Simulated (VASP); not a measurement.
Given:

```
EuO
1.0
    0.00000     2.57000     2.57000
    2.57000     0.00000     2.57000
    2.57000     2.57000     0.00000
Eu O
1 1
Cartesian
  0.00000   0.00000   0.00000
  2.57000   2.57000   2.57000
```

These are SCAN meta-GGA, VASP's PBE PAW potentials (set 64) (plane waves; VASP) values and carry that method's errors. Settings: 520 eV cut-off, 8×8×8 Γ-centred mesh, Gaussian smearing of 0.050 eV, potentials Eu_2 O.

The 4f electrons are frozen in the core of the lanthanide potential, so 4f levels, which can set the real gap, and their magnetism are missing. Energy and stress use the plane-wave basis of the starting cell.

Problem. The ions, cell shape and volume are relaxed. Which structure does the run end with?

Solution. 
```
EuO
1.0
    0.00000     2.45502     2.45502
    2.45502     0.00000     2.45502
    2.45502     2.45502     0.00000
Eu O
1 1
Direct
  0.00000   0.00000   0.00000
  0.50000   0.50000   0.50000
```
Space group Fm-3m (225), at a tolerance of 0.03 Å.

Problem. How do energy and volume change from the first to the last step?

Solution. The energy (σ→0) changes by -91.8 meV/atom and the volume by -12.8 %, in 4 ionic steps.

| step | E(σ→0) (eV) | max force (eV/Å) | pressure (GPa) | volume (Å³) |
|---|---|---|---|---|
| 1 | -55.3080 | 0.000 | -12.86 | 33.95 |
| 2 | -55.4341 | 0.000 | 10.27 | 27.68 |
| 3 | -55.4917 | 0.000 | -0.76 | 29.75 |
| 4 | -55.4917 | 0.000 | -0.09 | 29.59 |

The compound is EuO in the rock salt structure. This run relaxes it. Symmetry was kept, so distortions that lower it aren't found.
